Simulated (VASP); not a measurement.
Level of theory: LDA (Ceperley-Alder, Perdew-Zunger), VASP's LDA PAW potentials (set 64) (plane waves; VASP).

VASP input:

### INCAR
```
SYSTEM = LiI
PREC = Accurate; ENCUT = 520; LREAL = .FALSE.
LASPH = .TRUE.
EDIFF = 1E-7; NELM = 100; ALGO = Normal
LMAXMIX = 4
ISMEAR = -5
ISIF = 2
LWAVE = .FALSE.; LCHARG = .TRUE.; LORBIT = 11
NEDOS = 601
```

### KPOINTS
```
kpoints
0
gamma
 9 9 9
0 0 0
```

**POSCAR**
```
LiI
1
    0.0000000000     2.9024681097     2.9024681097
    2.9024681097     0.0000000000     2.9024681097
    2.9024681097     2.9024681097     0.0000000000
Li I
1 1
Direct
  0.0000000000   0.0000000000   0.0000000000
  0.5000000000   0.5000000000   0.5000000000
```

POTCAR, in this order: Li_sv I (LDA.64 set). Program: vasp_std.

Problem. Estimate the energy per atom (σ→0).

Solution. 
The energy per atom (σ→0) comes out as -3.281 eV/atom.

### OSZICAR
```
...
DAV:   6    -0.656413374325E+01    0.12072E-01   -0.12691E-02   865   0.626E-01    0.155E+00
DAV:   7    -0.656152855965E+01    0.26052E-02   -0.14577E-02  1000   0.718E-01    0.189E-01
DAV:   8    -0.656143485389E+01    0.93706E-04   -0.13677E-03   675   0.285E-01    0.316E-02
DAV:   9    -0.656144486542E+01   -0.10012E-04   -0.43700E-05   789   0.545E-02    0.239E-02
DAV:  10    -0.656144545303E+01   -0.58761E-06   -0.46957E-06   936   0.143E-02    0.606E-03
DAV:  11    -0.656144585553E+01   -0.40250E-06   -0.28828E-07   762   0.473E-03    0.327E-03
DAV:  12    -0.656144583839E+01    0.17145E-07   -0.18343E-08   394   0.108E-03
   1 F= -.65614458E+01 E0= -.65614458E+01  d E =0.000000E+00
```

The compound is LiI in the rock salt structure. It was relaxed first, which changed the volume by -10 %.
